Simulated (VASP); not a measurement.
```
InPd
1.0
    3.30946     0.00000     0.00000
    0.00000     4.68029     0.00000
    0.00000     0.00000    31.65547
In Pd
7 7
Direct
  0.50000   0.00000   0.27822
  0.50000   0.50000   0.35215
  0.50000   0.00000   0.42607
  0.50000   0.50000   0.50000
  0.50000   0.00000   0.57393
  0.50000   0.50000   0.64785
  0.50000   0.00000   0.72178
  0.00000   0.50000   0.27822
  0.00000   0.00000   0.35215
  0.00000   0.50000   0.42607
  0.00000   0.00000   0.50000
  0.00000   0.50000   0.57393
  0.00000   0.00000   0.64785
  0.00000   0.50000   0.72178
```

All values below come from PBE GGA, VASP's PBE PAW potentials (set 64) (plane waves; VASP). Run with PREC = Normal, EDIFF = 1E-5, 400 eV cut-off, 8×6×1 Γ-centred mesh, first-order Methfessel-Paxton smearing of 0.10 eV, potentials In_d Pd.

The ions are relaxed. What does this cell relax into?

```
InPd
1.0
    3.30946     0.00000     0.00000
    0.00000     4.68029     0.00000
    0.00000     0.00000    31.65547
In Pd
7 7
Direct
  0.50000   0.00000   0.27351
  0.50000   0.50000   0.35142
  0.50000   0.00000   0.42649
  0.50000   0.50000   0.50000
  0.50000   0.00000   0.57351
  0.50000   0.50000   0.64858
  0.50000   0.00000   0.72649
  0.00000   0.50000   0.28201
  0.00000   0.00000   0.35460
  0.00000   0.50000   0.42533
  0.00000   0.00000   0.50000
  0.00000   0.50000   0.57467
  0.00000   0.00000   0.64540
  0.00000   0.50000   0.71799
```

How much energy does the relaxation gain?

The energy (σ→0) changes by -13.1 meV/atom, in 8 ionic steps.

The cell is a thin slab with vacuum, built from PdIn (CsCl type): (110) face.
